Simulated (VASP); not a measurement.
All values below come from LDA (Ceperley-Alder, Perdew-Zunger), VASP's LDA PAW potentials (set 64) (plane waves; VASP). Each cell was relaxed at this level, without spin-orbit coupling.

Q: Which of these comes out without a gap?
(A) ZrS2, P-3m1 (164)
(B) MgS, Fm-3m (225)
(C) MgI2, P-3m1 (164)
(D) Pb, Fm-3m (225)

A: D, Pb, Fm-3m (225). The others have gaps of 2.66 eV (MgS, Fm-3m (225)), 0.45 eV (ZrS2, P-3m1 (164)), 3.31 eV (MgI2, P-3m1 (164)).
